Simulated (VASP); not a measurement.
Consider the following.

```yaml
crystal:
  lattice:
    - [0.00000, 3.26768, 3.26768]
    - [3.26768, 0.00000, 3.26768]
    - [3.26768, 3.26768, 0.00000]
  atoms:
    - { symbol: Te, position: [0.50000, 0.50000, 0.50000] }
    - { symbol: Pb, position: [0.00000, 0.00000, 0.00000] }
```

Computed with r2SCAN meta-GGA, VASP's PBE PAW potentials (set 64) (plane waves; VASP). Numerical set-up: 480 eV cut-off, 6×6×6 Γ-centred mesh, Gaussian smearing of 0.050 eV, potentials Te Pb_d. Spin-orbit coupling, which strongly narrows the gap of PbTe, is left out.

Each relaxation starts from this cell; other phases were not tried.

Task: The cell is relaxed at 1 GPa. What happens?

Result: The volume per atom goes from 34.89 to 34.11 Å³ (-2.2 %), and the cell becomes a = b = c = 6.486 Å, α = β = γ = 90.00°, space group Fm-3m. The gap on the mesh goes from 1.09 to 1.05 eV.

Task: The cell is relaxed at 10 GPa. What happens?

Result: The volume per atom goes from 34.89 to 29.64 Å³ (-15.1 %), and the cell becomes a = 6.189 Å, b = 6.189 Å, c = 6.189 Å, α = 90.00°, β = 90.00°, γ = 90.00°, space group Fm-3m. The gap on the mesh goes from 1.09 to 0.67 eV.

Failed runs are left out, and for metals the shear rows, which the mesh's noise covers.

The compound is PbTe in the rock salt structure.
